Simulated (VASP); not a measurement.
```
CELL_PARAMETERS angstrom
      2.03226    -3.51998     0.00000
      2.03226     3.51998     0.00000
      0.00000     0.00000     5.56141
ATOMIC_POSITIONS crystal
  Mn 0.00000 0.00000 0.50000
  Mn 0.00000 0.00000 0.00000
  Sb 0.33333 0.66667 0.25000
  Sb 0.66667 0.33333 0.75000
```
Starting moments (μB, in the order of the record's atoms Mn Mn Sb Sb): 3.3 3.3 -0.1 -0.1.

Computed with TPSS meta-GGA, VASP's PBE PAW potentials (set 64) (plane waves; VASP). Numerical set-up: 520 eV cut-off, 10×10×6 Γ-centred mesh, tetrahedra with Blöchl corrections, potentials Mn_pv Sb.

The cores are frozen, which limits the accuracy of field gradients.

Task: Give the principal components of the electric field gradient (V/Å²) and the asymmetry η at each nucleus.

Result: 
| atom | Vxx | Vyy | Vzz | η |
|---|---|---|---|---|
| Mn1 | 24.6 | 24.5 | -49.1 | 0.00 |
| Mn2 | 24.6 | 24.5 | -49.1 | 0.00 |
| Sb3 | -25.4 | -25.4 | 50.8 | 0.00 |
| Sb4 | -25.4 | -25.4 | 50.8 | 0.00 |

The compound is MnSb in the NiAs type structure. It was relaxed first, which changed the volume by -7 %.
